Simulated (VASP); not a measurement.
Level of theory: LDA (Ceperley-Alder, Perdew-Zunger), VASP's LDA PAW potentials (set 64) (plane waves; VASP 6.6.1).

A VASP calculation is set up with these files.

**INCAR**
```
! general
SYSTEM =HgS
PREC   =Accurate
ENCUT  =520   ! plane-wave cut-off (eV)
LREAL  =.FALSE.   ! projection in real space or not
LASPH  =.TRUE.   ! aspherical one-centre terms

! electronic loop
EDIFF  =1E-7   ! SCF stop (eV)
NELM   =100
ALGO   =Normal
LMAXMIX=6

! smearing
ISMEAR =1   ! Methfessel-Paxton
SIGMA  =0.1   ! width (eV)

! ions
ISIF   =2   ! forces and stress, cell fixed

! output
LWAVE  =.FALSE.
LCHARG =.FALSE.
```

### POSCAR
```
HgS
1
    0.0000000000     2.9147709570     2.9147709570
    2.9147709570     0.0000000000     2.9147709570
    2.9147709570     2.9147709570     0.0000000000
Hg S
1 1
Direct
  0.0000000000   0.0000000000   0.0000000000
  0.2500000000   0.2500000000   0.2500000000
```

KPOINTS:
```
Automatic mesh
0
Gamma
11 11 11
0 0 0
```

POTCAR, in this order: Hg S (LDA.64 set). Program: vasp_std.

Output of the run:

OSZICAR:
```
       N       E                     dE             d eps       ncg     rms          rms(c)
DAV:   1     0.115703478409E+03    0.11570E+03   -0.88931E+03  1472   0.125E+03
DAV:   2    -0.128223454098E+01   -0.11699E+03   -0.11050E+03  1606   0.294E+02
DAV:   3    -0.636690376990E+01   -0.50847E+01   -0.50552E+01  1801   0.625E+01
DAV:   4    -0.640726392661E+01   -0.40360E-01   -0.40352E-01  1591   0.580E+00
DAV:   5    -0.640781047115E+01   -0.54654E-03   -0.54653E-03  1751   0.675E-01    0.113E+01
DAV:   6    -0.599923981596E+01    0.40857E+00   -0.86771E-01  2184   0.150E+01    0.838E+00
DAV:   7    -0.598331703486E+01    0.15923E-01   -0.16400E-01  1506   0.350E+00    0.351E+00
DAV:   8    -0.597841789705E+01    0.48991E-02   -0.21905E-02  1561   0.218E+00    0.262E-01
DAV:   9    -0.597800070530E+01    0.41719E-03   -0.26019E-03  1696   0.891E-01    0.724E-02
DAV:  10    -0.597798685711E+01    0.13848E-04   -0.18185E-04  1591   0.159E-01    0.606E-02
DAV:  11    -0.597798719791E+01   -0.34080E-06   -0.95652E-06  1756   0.252E-02    0.609E-02
DAV:  12    -0.597798957925E+01   -0.23813E-05   -0.47709E-06  1506   0.162E-02    0.393E-02
DAV:  13    -0.597798493365E+01    0.46456E-05   -0.16279E-05  2023   0.587E-02    0.344E-02
DAV:  14    -0.597798513325E+01   -0.19959E-06   -0.14313E-06  1511   0.101E-02    0.254E-02
DAV:  15    -0.597798491875E+01    0.21449E-06   -0.21636E-07   823   0.494E-03    0.147E-02
DAV:  16    -0.597798485893E+01    0.59828E-07   -0.67228E-07  1501   0.748E-03
   1 F= -.59779849E+01 E0= -.59780321E+01  d E =0.141716E-03
```

OUTCAR:
```
------------------------ aborting loop because EDIFF is reached ----------------------------------------
  FORCE on cell =-STRESS in cart. coord.  units (eV):
  Direction    XX          YY          ZZ          XY          YZ          ZX
  --------------------------------------------------------------------------------------
  Total       -0.0086328     -0.0086328     -0.0086328     -0.0000000      0.0000000      0.0000000
  in kB       -0.2792681     -0.2792681     -0.2792681     -0.0000000      0.0000000      0.0000000
  external PRESSURE =      -0.2792681 kB  Pullay stress =       0.0000000 kB
  volume of cell :       49.53
      direct lattice vectors                 reciprocal lattice vectors
     0.000000000  2.914770957  2.914770957    -0.171540065  0.171540065  0.171540065
     2.914770957  0.000000000  2.914770957     0.171540065 -0.171540065  0.171540065
     2.914770957  2.914770957  0.000000000     0.171540065  0.171540065 -0.171540065
  FREE ENERGIE OF THE ION-ELECTRON SYSTEM (eV)
  ---------------------------------------------------
  free  energy   TOTEN  =        -5.9779848589 eV

  energy  without entropy=       -5.9781265748  energy(sigma->0) =       -5.97803210
```
(Selected blocks of OUTCAR.)

OUTCAR:
```
 val. band max:        1.9900770679   @ k =   0.0909   0.0000   0.0000

 cond. band min:       2.0769891411   @ k =   0.0000   0.0000   0.0000


 Fermi energy:         2.0760510195

 k-point     1 :       0.0000    0.0000    0.0000
  band No.  band energies     occupation
      1     -11.2764      2.00000
      2      -5.1656      2.00000
      3      -5.1656      2.00000
      4      -5.1656      2.00000
      5      -4.2285      2.00000
      6      -4.2285      2.00000
      7       1.4695      2.00000
      8       2.0770      0.98412
      9       2.0770      0.98412
     10       2.0770      0.98412
     11       7.9374      0.00000
     12       7.9374      0.00000
     13       7.9374      0.00000

 k-point     2 :       0.0909    0.0000    0.0000
  band No.  band energies     occupation
      1     -11.2330      2.00000
      2      -5.1555      2.00000
      3      -5.1448      2.00000
      4      -5.1448      2.00000
      5      -4.2307      2.00000
      6      -4.2307      2.00000
      7       0.8416      2.00000
      8       1.9901      2.00758
      9       1.9901      2.00758
     10       2.5655     -0.00000
     11       7.6629      0.00000
     12       8.0570      0.00000
     13       8.0570      0.00000

 k-point     3 :       0.1818    0.0000    0.0000
  band No.  band energies     occupation
      1     -11.1145      2.00000
      2      -5.1026      2.00000
      3      -5.0911      2.00000
      4      -5.0911      2.00000
      5      -4.2312      2.00000
      6      -4.2312      2.00000
      7      -0.1481      2.00000
      8       1.7650      2.00010
      9       1.7650      2.00010
     10       3.1048     -0.00000
     11       7.3835      0.00000
     12       8.3358      0.00000
     13       8.3358      0.00000

 k-point     4 :       0.2727    0.0000    0.0000
  band No.  band energies     occupation
      1     -10.9550      2.00000
      2      -5.0283      2.00000
      3      -5.0283      2.00000
...
```

Unless said otherwise, spin-orbit coupling is left out, though it shifts the bands of the heavy elements here.

The compound is HgS in the zinc blende structure, metacinnabar; cinnabar is the stable form. It was relaxed first.
